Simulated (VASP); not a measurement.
Computed with PBE GGA, VASP's PBE PAW potentials (set 64) (plane waves; VASP).

Input for VASP

INCAR:
```
# general
SYSTEM  =  Na
PREC    =  Accurate
ENCUT   =  400
LREAL   =  .FALSE.
LASPH   =  .TRUE.

# electronic loop
EDIFF   =  1E-6
NELM    =  100
ALGO    =  Normal

# smearing
ISMEAR  =  1
SIGMA   =  0.1

# functional
GGA     =  PE

# ions
ISIF    =  2

# output
LWAVE   =  .FALSE.
LCHARG  =  .FALSE.
```

**POSCAR**
```
Na
2.1734010
 -0.9958185351   0.9886012751   1.0000000000
  0.9958185351  -0.9886012751   1.0000000000
  0.9958185351   0.9886012751  -1.0000000000
Na
1
Cartesian
  0.0000000000   0.0000000000   0.0000000000
```

File KPOINTS:
```
Automatic
0
Monkhorst-Pack
 4 4 4
```

POTCAR, in this order: Na_pv (PBE.64 set). Program: vasp_std.

The resulting files:

OSZICAR:
```
       N       E                     dE             d eps       ncg     rms          rms(c)
DAV:   1     0.175046811146E+02    0.17505E+02   -0.34519E+03   245   0.673E+02
DAV:   2    -0.937889703690E+00   -0.18443E+02   -0.18439E+02   245   0.133E+02
DAV:   3    -0.127977448150E+01   -0.34188E+00   -0.34186E+00   301   0.257E+01
DAV:   4    -0.128412735706E+01   -0.43529E-02   -0.43528E-02   266   0.263E+00
DAV:   5    -0.128420060408E+01   -0.73247E-04   -0.73247E-04   287   0.318E-01    0.205E-01
DAV:   6    -0.128405811078E+01    0.14249E-03   -0.52606E-04   259   0.365E-01    0.139E-01
DAV:   7    -0.128400036490E+01    0.57746E-04   -0.11555E-03   252   0.452E-01    0.146E-02
DAV:   8    -0.128399123605E+01    0.91289E-05   -0.54711E-05   301   0.164E-01    0.315E-03
DAV:   9    -0.128399183084E+01   -0.59480E-06   -0.17476E-07   140   0.446E-03
   1 F= -.12839918E+01 E0= -.12816644E+01  d E =-.698230E-02
```

OUTCAR:
```
------------------------ aborting loop because EDIFF is reached ----------------------------------------
  FORCE on cell =-STRESS in cart. coord.  units (eV):
  Direction    XX          YY          ZZ          XY          YZ          ZX
  --------------------------------------------------------------------------------------
  Total       -0.1423436     -0.2978806     -0.0710029      0.0000000      0.0000000      0.0000000
  in kB       -5.6411486    -11.8051612     -2.8138807      0.0000000      0.0000000      0.0000000
  external PRESSURE =      -6.7533968 kB  Pullay stress =       0.0000000 kB
  volume of cell :       40.43
      direct lattice vectors                 reciprocal lattice vectors
    -2.164313000  2.148627000  2.173401000     0.000000000  0.232706747  0.230054187
     2.164313000 -2.148627000  2.173401000     0.231020190  0.000000000  0.230054187
     2.164313000  2.148627000 -2.173401000     0.231020190  0.232706747  0.000000000
 POSITION                                       TOTAL-FORCE (eV/Angst)
 -----------------------------------------------------------------------------------
      0.00000      0.00000      0.00000        -0.000000     -0.000000      0.000000
 -----------------------------------------------------------------------------------
    total drift:                               -0.000000     -0.000000      0.000000
  FREE ENERGIE OF THE ION-ELECTRON SYSTEM (eV)
  ---------------------------------------------------
  free  energy   TOTEN  =        -1.2839918308 eV

  energy  without entropy=       -1.2770095342  energy(sigma->0) =       -1.28166440
```
(Selected blocks of OUTCAR.)

The compound is Na in the bcc structure. The cell was not relaxed at this level, and it is slightly strained from cubic to body-centred orthorhombic. The k-mesh is coarse (spacing up to 0.52 per Å, 2π included), so the numbers may not be converged in it. The run is one of a series of settings (KPOINTS 4×4×4 Monkhorst-Pack mesh against the base run), some of them coarse on purpose.
